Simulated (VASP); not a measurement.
Method: PBE GGA, VASP's PBE PAW potentials (set 64) (plane waves; VASP).

VASP input:

### INCAR
```
SIGMA = 0.05   # width (eV)
PREC = Normal
NSW = 60   # most ionic steps
ALGO = Fast
EDIFF = 1E-5   # SCF stop (eV)
NELM = 100   # most electronic steps
MAGMOM = 71*0.0423
NELECT = 285.0
LREAL = Auto   # projection in real space or not
EDIFFG = -0.03   # ionic stop
ISYM = 0
ISPIN = 2   # spin-polarised
GGA = PE
IBRION = 2   # conjugate gradients
ISMEAR = 0
LASPH = .True.   # aspherical one-centre terms
ISIF = 2
NUPDOWN = 3
SYSTEM = C35Si36
LCHARG = .False.
LWAVE = .True.
ENCUT = 400   # plane-wave cut-off (eV)
LORBIT = 10
NELMIN = 4
```

File POSCAR:
```
C35Si36
1
    4.6409808259    -8.0384148409     0.0000000000
    4.6409808259     8.0384148409     0.0000000000
    0.0000000000     0.0000000000    10.1276834094
Si C
36 35
Direct
  0.0000000000   0.0000000000   0.0000000000
  0.0000000000   0.0000000000   0.5000000000
  0.2222220000   0.1111110000   0.7501800000
  0.1111110000   0.2222220000   0.2501800000
  0.0000000000   0.3333330000   0.0000000000
  0.0000000000   0.3333330000   0.5000000000
  0.2222220000   0.4444440000   0.7501800000
  0.1111110000   0.5555560000   0.2501800000
  0.0000000000   0.6666670000   0.0000000000
  0.0000000000   0.6666670000   0.5000000000
  0.2222220000   0.7777780000   0.7501800000
  0.1111110000   0.8888890000   0.2501800000
  0.3333330000   0.0000000000   0.0000000000
  0.3333330000   0.0000000000   0.5000000000
  0.5555560000   0.1111110000   0.7501800000
  0.4444440000   0.2222220000   0.2501800000
  0.3333330000   0.3333330000   0.0000000000
  0.3300310000   0.3332480000   0.4969770000
  0.5564400000   0.4404130000   0.7549570000
  0.4444440000   0.5555560000   0.2501800000
  0.3333330000   0.6666670000   0.0000000000
  0.3333330000   0.6666670000   0.5000000000
  0.5555560000   0.7777780000   0.7501800000
  0.4444440000   0.8888890000   0.2501800000
  0.6666670000   0.0000000000   0.0000000000
  0.6666670000   0.0000000000   0.5000000000
  0.8888890000   0.1111110000   0.7501800000
  0.7777780000   0.2222220000   0.2501800000
  0.6666670000   0.3333330000   0.0000000000
  0.6635520000   0.3261800000   0.5007350000
  0.8888890000   0.4444440000   0.7501800000
  0.7777780000   0.5555560000   0.2501800000
  0.6666670000   0.6666670000   0.0000000000
  0.6618640000   0.6617280000   0.5027270000
  0.8888890000   0.7777780000   0.7501800000
  0.7777780000   0.8888890000   0.2501800000
  0.0000000000   0.0000000000   0.8121600000
  0.0000000000   0.0000000000   0.3121600000
  0.2185570000   0.1135390000   0.5656620000
  0.1111110000   0.2222220000   0.0632900000
  0.0000000000   0.3333330000   0.8121600000
  0.0000000000   0.3333330000   0.3121600000
  0.2160780000   0.4405860000   0.5642800000
  0.1111110000   0.5555560000   0.0632900000
  0.0000000000   0.6666670000   0.8121600000
  0.0000000000   0.6666670000   0.3121600000
  0.2222220000   0.7777780000   0.5632900000
  0.1111110000   0.8888890000   0.0632900000
  0.3333330000   0.0000000000   0.8121600000
  0.3333330000   0.0000000000   0.3121600000
  0.5524790000   0.1052940000   0.5598400000
  0.4444440000   0.2222220000   0.0632900000
  0.3282700000   0.3277070000   0.8157270000
  0.3381960000   0.3328560000   0.3101390000
  0.4444440000   0.5555560000   0.0632900000
  0.3333330000   0.6666670000   0.8121600000
  0.3333330000   0.6666670000   0.3121600000
  0.5596090000   0.7761190000   0.5594110000
  0.4444440000   0.8888890000   0.0632900000
  0.6666670000   0.0000000000   0.8121600000
  0.6666670000   0.0000000000   0.3121600000
  0.8888890000   0.1111110000   0.5632900000
  0.7777780000   0.2222220000   0.0632900000
  0.6678280000   0.3297450000   0.8095640000
  0.6648630000   0.3314210000   0.3160910000
  0.8938110000   0.4461390000   0.5644810000
  0.7777780000   0.5555560000   0.0632900000
  0.6624090000   0.6662080000   0.8157370000
  0.6608320000   0.6652390000   0.3090590000
  0.8833370000   0.7735420000   0.5670110000
  0.7777780000   0.8888890000   0.0632900000
```

File KPOINTS:
```
Automatic mesh
0
Gamma
1 1 1
0 0 0
```

POTCAR, in this order: Si C (PBE.64 set). Program: vasp_gam.

The run wrote:

File OSZICAR:
```
...
RMM:  15    -0.509346356216E+03   -0.34895E-04   -0.33197E-04   776   0.352E-02    0.233E-02
RMM:  16    -0.509346360354E+03   -0.41380E-05   -0.37763E-05   500   0.130E-02
   1 F= -.50934636E+03 E0= -.50934636E+03  d E =-.509346E+03  mag=     3.0000
       N       E                     dE             d eps       ncg     rms          rms(c)
DAV:   1    -0.509746236797E+03   -0.39988E+00   -0.13546E+02   768   0.286E+01    0.358E+00
RMM:   2    -0.509770760072E+03   -0.24523E-01   -0.28135E+00   720   0.384E+00    0.154E+00
RMM:   3    -0.509731355948E+03    0.39404E-01   -0.57410E-01   723   0.158E+00    0.782E-01
RMM:   4    -0.509733181286E+03   -0.18253E-02   -0.10792E-01   733   0.672E-01    0.452E-01
RMM:   5    -0.509734417060E+03   -0.12358E-02   -0.18572E-02   747   0.298E-01    0.244E-01
RMM:   6    -0.509734674023E+03   -0.25696E-03   -0.44877E-03   734   0.140E-01    0.853E-02
RMM:   7    -0.509734730195E+03   -0.56173E-04   -0.99034E-04   769   0.640E-02    0.423E-02
RMM:   8    -0.509734745944E+03   -0.15748E-04   -0.26419E-04   739   0.331E-02    0.200E-02
RMM:   9    -0.509734748934E+03   -0.29908E-05   -0.49298E-05   569   0.154E-02
   2 F= -.50973475E+03 E0= -.50973475E+03  d E =-.388389E+00  mag=     3.0000
       N       E                     dE             d eps       ncg     rms          rms(c)
DAV:   1    -0.509870891391E+03   -0.13615E+00   -0.15535E+01   816   0.970E+00    0.114E+00
RMM:   2    -0.509871495821E+03   -0.60443E-03   -0.30225E-01   720   0.125E+00    0.511E-01
RMM:   3    -0.509866824745E+03    0.46711E-02   -0.66690E-02   723   0.526E-01    0.213E-01
RMM:   4    -0.509867307560E+03   -0.48282E-03   -0.11881E-02   735   0.224E-01    0.121E-01
RMM:   5    -0.509867434881E+03   -0.12732E-03   -0.20325E-03   750   0.976E-02    0.679E-02
RMM:   6    -0.509867448252E+03   -0.13371E-04   -0.50144E-04   730   0.465E-02    0.251E-02
RMM:   7    -0.509867455827E+03   -0.75755E-05   -0.10633E-04   735   0.214E-02    0.134E-02
RMM:   8    -0.509867457051E+03   -0.12233E-05   -0.27441E-05   474   0.108E-02
   3 F= -.50986746E+03 E0= -.50986746E+03  d E =-.521097E+00  mag=     3.0000
       N       E                     dE             d eps       ncg     rms          rms(c)
DAV:   1    -0.509946429294E+03   -0.78973E-01   -0.74957E+00   768   0.680E+00    0.827E-01
RMM:   2    -0.509955675125E+03   -0.92458E-02   -0.18591E-01   720   0.989E-01    0.377E-01
RMM:   3    -0.509955295329E+03    0.37980E-03   -0.37612E-02   727   0.401E-01    0.222E-01
RMM:   4    -0.509955318081E+03   -0.22752E-04   -0.76181E-03   735   0.175E-01    0.141E-01
RMM:   5    -0.509955440576E+03   -0.12250E-03   -0.15119E-03   754   0.803E-02    0.707E-02
RMM:   6    -0.509955463138E+03   -0.22562E-04   -0.31927E-04   737   0.376E-02    0.341E-02
RMM:   7    -0.509955469366E+03   -0.62280E-05   -0.74009E-05   672   0.182E-02
   4 F= -.50995547E+03 E0= -.50995547E+03  d E =-.880123E-01  mag=     3.0000
       N       E                     dE             d eps       ncg     rms          rms(c)
DAV:   1    -0.509956526200E+03   -0.10631E-02   -0.11854E-01   840   0.854E-01    0.103E-01
RMM:   2    -0.509956677966E+03   -0.15177E-03   -0.30899E-03   720   0.126E-01    0.477E-02
RMM:   3    -0.509956677033E+03    0.93314E-06   -0.63923E-04   729   0.512E-02    0.280E-02
RMM:   4    -0.509956678270E+03   -0.12363E-05   -0.13450E-04   738   0.226E-02    0.174E-02
RMM:   5    -0.509956680250E+03   -0.19807E-05   -0.24923E-05   468   0.104E-02
   5 F= -.50995668E+03 E0= -.50995668E+03  d E =-.892232E-01  mag=     3.0000
       N       E                     dE             d eps       ncg     rms          rms(c)
DAV:   1    -0.509999426093E+03   -0.42748E-01   -0.34047E+00   736   0.436E+00    0.582E-01
RMM:   2    -0.510006348456E+03   -0.69224E-02   -0.96240E-02   720   0.690E-01    0.259E-01
RMM:   3    -0.510007191029E+03   -0.84257E-03   -0.19694E-02   728   0.285E-01    0.182E-01
RMM:   4    -0.510007371701E+03   -0.18067E-03   -0.35563E-03   744   0.119E-01    0.134E-01
RMM:   5    -0.510007425611E+03   -0.53911E-04   -0.83135E-04   746   0.560E-02    0.645E-02
RMM:   6    -0.510007451249E+03   -0.25638E-04   -0.17276E-04   736   0.283E-02    0.230E-02
RMM:   7    -0.510007453409E+03   -0.21607E-05   -0.40673E-05   506   0.130E-02
   6 F= -.51000745E+03 E0= -.51000745E+03  d E =-.507732E-01  mag=     3.0000
       N       E                     dE             d eps       ncg     rms          rms(c)
DAV:   1    -0.510008938817E+03   -0.14876E-02   -0.15633E-01   832   0.931E-01    0.122E-01
RMM:   2    -0.510009253995E+03   -0.31518E-03   -0.44667E-03   720   0.149E-01    0.559E-02
RMM:   3    -0.510009293948E+03   -0.39953E-04   -0.92125E-04   728   0.613E-02    0.375E-02
RMM:   4    -0.510009302582E+03   -0.86342E-05   -0.17008E-04   739   0.259E-02    0.264E-02
RMM:   5    -0.510009304872E+03   -0.22899E-05   -0.37766E-05   486   0.121E-02
   7 F= -.51000930E+03 E0= -.51000930E+03  d E =-.526246E-01  mag=     3.0000
       N       E                     dE             d eps       ncg     rms          rms(c)
DAV:   1    -0.510023147132E+03   -0.13845E-01   -0.21058E+00   744   0.357E+00    0.437E-01
RMM:   2    -0.510024706889E+03   -0.15598E-02   -0.44588E-02   720   0.489E-01    0.189E-01
RMM:   3    -0.510024498183E+03    0.20871E-03   -0.84699E-03   724   0.197E-01    0.105E-01
RMM:   4    -0.510024524984E+03   -0.26802E-04   -0.16927E-03   729   0.853E-02    0.665E-02
RMM:   5    -0.510024565440E+03   -0.40456E-04   -0.38016E-04   758   0.390E-02    0.339E-02
RMM:   6    -0.510024569651E+03   -0.42106E-05   -0.63183E-05   639   0.175E-02
   8 F= -.51002457E+03 E0= -.51002457E+03  d E =-.152648E-01  mag=     3.0000
       N       E                     dE             d eps       ncg     rms          rms(c)
DAV:   1    -0.510024578402E+03   -0.12962E-04   -0.11744E-03   832   0.844E-02    0.119E-02
RMM:   2    -0.510024579316E+03   -0.91389E-06   -0.21588E-05   460   0.109E-02    0.563E-03
RMM:   3    -0.510024579138E+03    0.17856E-06   -0.31683E-06   411   0.410E-03    0.318E-03
RMM:   4    -0.510024579148E+03   -0.10499E-07   -0.53529E-07   231   0.188E-03
   9 F= -.51002458E+03 E0= -.51002458E+03  d E =-.152743E-01  mag=     3.0000
       N       E                     dE             d eps       ncg     rms          rms(c)
DAV:   1    -0.510028249862E+03   -0.36707E-02   -0.66987E-01   728   0.206E+00    0.231E-01
RMM:   2    -0.510028458961E+03   -0.20910E-03   -0.12535E-02   720   0.259E-01    0.989E-02
RMM:   3    -0.510028366676E+03    0.92285E-04   -0.25897E-03   723   0.106E-01    0.518E-02
RMM:   4    -0.510028382242E+03   -0.15566E-04   -0.56645E-04   743   0.461E-02    0.311E-02
RMM:   5    -0.510028390911E+03   -0.86694E-05   -0.91560E-05   703   0.204E-02
  10 F= -.51002839E+03 E0= -.51002839E+03  d E =-.381176E-02  mag=     3.0000
       N       E                     dE             d eps       ncg     rms          rms(c)
DAV:   1    -0.510028425265E+03   -0.43024E-04   -0.51487E-03   832   0.181E-01    0.209E-02
RMM:   2    -0.510028426488E+03   -0.12233E-05   -0.89951E-05   720   0.222E-02    0.871E-03
RMM:   3    -0.510028425176E+03    0.13121E-05   -0.16417E-05   438   0.857E-03    0.440E-03
RMM:   4    -0.510028425161E+03    0.15651E-07   -0.30337E-06   406   0.339E-03
  11 F= -.51002843E+03 E0= -.51002843E+03  d E =-.384601E-02  mag=     3.0000
       N       E                     dE             d eps       ncg     rms          rms(c)
DAV:   1    -0.510029373375E+03   -0.94820E-03   -0.14272E-01   736   0.953E-01    0.102E-01
RMM:   2    -0.510029414470E+03   -0.41095E-04   -0.24825E-03   720   0.116E-01    0.451E-02
RMM:   3    -0.510029395553E+03    0.18918E-04   -0.52155E-04   723   0.478E-02    0.223E-02
RMM:   4    -0.510029399840E+03   -0.42873E-05   -0.11331E-04   747   0.207E-02    0.132E-02
RMM:   5    -0.510029401262E+03   -0.14217E-05   -0.15863E-05   447   0.893E-03
  12 F= -.51002940E+03 E0= -.51002940E+03  d E =-.976101E-03  mag=     3.0000
```

### OUTCAR
```
------------------------ aborting loop because EDIFF is reached ----------------------------------------
  FORCE on cell =-STRESS in cart. coord.  units (eV):
  Direction    XX          YY          ZZ          XY          YZ          ZX
  --------------------------------------------------------------------------------------
  Total       11.8666694     12.0506566     -1.5388465     -0.1423692      0.0193189      0.1028859
  in kB       25.1604917     25.5505934     -3.2627634     -0.3018606      0.0409612      0.2181455
  external PRESSURE =      15.8161072 kB  Pullay stress =       0.0000000 kB
  volume of cell :      755.65
      direct lattice vectors                 reciprocal lattice vectors
     4.640980826 -8.038414841  0.000000000     0.107735847 -0.062201318  0.000000000
     4.640980826  8.038414841  0.000000000     0.107735847  0.062201318  0.000000000
     0.000000000  0.000000000 10.127683409     0.000000000  0.000000000  0.098739263
  FREE ENERGIE OF THE ION-ELECTRON SYSTEM (eV)
  ---------------------------------------------------
  free  energy   TOTEN  =      -510.0294012616 eV

  energy  without entropy=     -510.0294012616  energy(sigma->0) =     -510.02940126

 total charge

# of ion       s       p       d       tot
------------------------------------------
    1        0.695   0.973   0.000   1.669
    2        0.699   0.965   0.000   1.665
    3        0.699   0.970   0.000   1.668
    4        0.699   0.967   0.000   1.667
    5        0.695   0.973   0.000   1.669
    6        0.699   0.966   0.000   1.665
    7        0.699   0.969   0.000   1.668
    8        0.698   0.967   0.000   1.666
    9        0.695   0.973   0.000   1.668
   10        0.698   0.971   0.000   1.668
   11        0.698   0.968   0.000   1.666
   12        0.698   0.967   0.000   1.666
   13        0.695   0.973   0.000   1.668
   14        0.698   0.970   0.000   1.668
   15        0.699   0.970   0.000   1.668
   16        0.697   0.968   0.000   1.666
   17        0.696   0.972   0.000   1.668
   18        0.717   0.887   0.000   1.603
   19        0.716   0.906   0.000   1.621
   20        0.697   0.969   0.000   1.666
   21        0.695   0.973   0.000   1.668
   22        0.698   0.970   0.000   1.668
   23        0.699   0.970   0.000   1.668
   24        0.698   0.967   0.000   1.666
   25        0.695   0.973   0.000   1.669
   26        0.699   0.966   0.000   1.665
   27        0.699   0.968   0.000   1.667
   28        0.699   0.968   0.000   1.667
   29        0.696   0.972   0.000   1.668
   30        0.717   0.886   0.000   1.603
   31        0.699   0.970   0.000   1.668
   32        0.697   0.968   0.000   1.666
   33        0.697   0.972   0.000   1.669
   34        0.717   0.885   0.000   1.602
   35        0.699   0.970   0.000   1.668
   36        0.699   0.968   0.000   1.667
   37        0.825   1.728   0.000   2.553
   38        0.825   1.728   0.000   2.552
   39        0.829   1.703   0.000   2.532
   40        0.827   1.722   0.000   2.550
   41        0.825   1.728   0.000   2.553
   42        0.825   1.728   0.000   2.553
   43        0.829   1.703   0.000   2.532
   44        0.826   1.723   0.000   2.549
   45        0.824   1.727   0.000   2.551
   46        0.824   1.725   0.000   2.549
   47        0.825   1.724   0.000   2.549
   48        0.826   1.724   0.000   2.549
   49        0.824   1.727   0.000   2.551
   50        0.824   1.726   0.000   2.550
   51        0.829   1.703   0.000   2.532
   52        0.827   1.725   0.000   2.552
   53        0.828   1.714   0.000   2.542
   54        0.830   1.720   0.000   2.550
   55        0.827   1.724   0.000   2.551
   56        0.824   1.726   0.000   2.551
   57        0.824   1.725   0.000   2.549
   58        0.829   1.702   0.000   2.531
   59        0.826   1.724   0.000   2.549
   60        0.825   1.728   0.000   2.553
   61        0.825   1.728   0.000   2.553
   62        0.826   1.730   0.000   2.556
   63        0.827   1.722   0.000   2.550
   64        0.828   1.714   0.000   2.542
   65        0.830   1.720   0.000   2.550
   66        0.829   1.703   0.000   2.531
   67        0.827   1.725   0.000   2.551
   68        0.828   1.714   0.000   2.542
   69        0.830   1.720   0.000   2.550
   70        0.829   1.703   0.000   2.531
   71        0.827   1.722   0.000   2.550
--------------------------------------------------
tot         54.121  94.797   0.000 148.918

 magnetization (x)

# of ion       s       p       d       tot
------------------------------------------
    1        0.001   0.001   0.000   0.002
    2       -0.001   0.006   0.000   0.006
    3        0.000   0.001   0.000   0.001
    4        0.004   0.010   0.000   0.014
    5        0.001   0.001   0.000   0.002
    6       -0.001   0.006   0.000   0.005
    7        0.000   0.001   0.000   0.001
    8        0.000   0.001   0.000   0.001
    9        0.000   0.001   0.000   0.001
   10        0.001   0.001   0.000   0.002
...
```
(Selected blocks of OUTCAR.)

CONTCAR:
```
C35Si36
   1.00000000000000
     4.6409808258999998   -8.0384148408999998    0.0000000000000000
     4.6409808258999998    8.0384148408999998    0.0000000000000000
     0.0000000000000000    0.0000000000000000   10.1276834093999994
  Si              C
    36    35
Direct
     0.9995123937637600    0.9998231938128558    0.0004924826460665
     0.9991253656017469    0.9993574435156461    0.5008447029940365
     0.2218993493376451    0.1109468847168703    0.7504248791918674
     0.1109433852339013    0.2218869229854573    0.2511766770447938
     0.9996199545829352    0.3325808261538217    0.0005174268357226
     0.9991133561231801    0.3321866546253037    0.5008227907699083
     0.2218258425434340    0.4436355220941053    0.7504278094715807
     0.1106999068358993    0.5550433772101517    0.2514103472028434
     0.9995955014176665    0.6663091664645910    0.0005768980932827
     0.9984793170505254    0.6655017938007050    0.5013880362272212
     0.2217221198502657    0.7772702240164436    0.7506025882177322
     0.1106756064828590    0.8885602508304974    0.2514479922916000
     0.3331290163716737    0.9998822871518520    0.0005508212777150
     0.3332096645059296    0.0001960389709151    0.5012821789010897
     0.5554086077260343    0.1107748302256907    0.7504460718343305
     0.4444164539384517    0.2225711333464672    0.2514097063734392
     0.3335251082462090    0.3332050774702716    0.0000808562857988
     0.3449356552117629    0.3387518289984297    0.5006875998471761
     0.5552533138552926    0.4438066172158798    0.7456103102422864
     0.4443353690636615    0.5547306779970538    0.2514469501000811
     0.3331373397031860    0.6662843011281029    0.0005502311637956
     0.3331189664850098    0.6655373582761820    0.5013418162602080
     0.5554102287557836    0.7770117183229377    0.7505001814464873
     0.4442928730319459    0.8886554812742454    0.2513052869506010
     0.6668714946786189    0.9997656000812730    0.0005031798532303
     0.6665284448468956    0.9991489611100099    0.5008243752247199
     0.8885091528672182    0.1105131132591637    0.7511793876842846
     0.7773052174457050    0.2217340560782045    0.2511209843629259
     0.6662227672476849    0.3331311353717056    0.0002185394449137
     0.6598008748436385    0.3384431976019552    0.5007035273572298
     0.8881756743132379    0.4435775335685837    0.7505506825689556
     0.7766623221461956    0.5545728429165450    0.2514444347247788
     0.6661000717557508    0.6657234013931488    0.0002065931083299
     0.6595765480910917    0.6527548410605551    0.5008397092151707
     0.8881326219924959    0.7771052895238421    0.7505365766973019
     0.7770974638525527    0.8878729699748280    0.2512195363176369
     0.9996085460424510    0.9994609872105709    0.8132547153767029
     0.9994536853707706    0.9995165925170406    0.3130935563929758
     0.2211545366230159    0.1102409307394482    0.5623032831433183
     0.1110065211886109    0.2219042096453395    0.0614708551745962
     0.9995900209233716    0.3327298363999755    0.8132763884611549
     0.9995651908327080    0.3328199858871084    0.3131129217687899
     0.2209868075309687    0.4433823573624044    0.5622962916648701
     0.1107735450968979    0.5551442258467421    0.0619839026825510
     0.9996227027115878    0.6661227178058940    0.8131996500773975
     0.9993453791675869    0.6660910046022906    0.3133030370184869
     0.2215153023754083    0.7770714470031774    0.5614407621856818
     0.1107839561566213    0.8886247209568648    0.0620214619876083
     0.3329241648395215    0.9995209316137513    0.8131537213561169
     0.3331181729205835    0.9999207422466968    0.3132417886078072
     0.5552677778950139    0.1098009241398130    0.5623462279876360
     0.4441558426237264    0.2218082938183612    0.0614382193682532
     0.3325591702485540    0.3326387357830871    0.8128400578264795
     0.3326883096322686    0.3327481482398431    0.3110514783677710
     0.4440169251300485    0.5552045720490787    0.0614725107465418
     0.3329028379522933    0.6661762024322493    0.8132005539199348
     0.3331390512220325    0.6662481723746173    0.3132279593703445
     0.5552049991954390    0.7771268238197689    0.5623786243866197
     0.4443171928013906    0.8886706340839171    0.0618769484563160
     0.6662956264119191    0.9993845340311381    0.8132758754598228
     0.6663654151574605    0.9993965942375356    0.3131145577919621
     0.8882790597472913    0.1103182273145729    0.5619932456815532
     0.7775480039545506    0.2218474123842065    0.0614745134276285
     0.6665096989683177    0.3324306497130007    0.8130207364706566
     0.6664119903536430    0.3326157000701768    0.3109494579250757
     0.8883074993329551    0.4432996095975584    0.5624180947767555
     0.7776165926610816    0.5551892736889162    0.0614598686061036
     0.6664836754109977    0.6664646235612508    0.8130784825293217
     0.6661565613658973    0.6660435482912200    0.3111514511346772
     0.8882729390518387    0.7773800395870240    0.5624082717540324
     0.7773939493033285    0.8882150384010702    0.0615463598853224
```

At this cut-off the stress carries a Pulay error, which pulls relaxed volumes low. The cell is charged, with a uniform compensating background. The supercell is sampled at Γ alone, which is coarse: total energies, pressure and levels can be off, energies of defects by several tenths of an eV.

The cell is a supercell with a defect, built from SiC (4h): vac_C, charge -1. NUPDOWN = 3 holds it in a high-spin state with three unpaired electrons. This is an excited state: the ground state of the negative carbon vacancy is a doublet, with one unpaired electron. The energy and relaxed geometry here are those of the high-spin state.
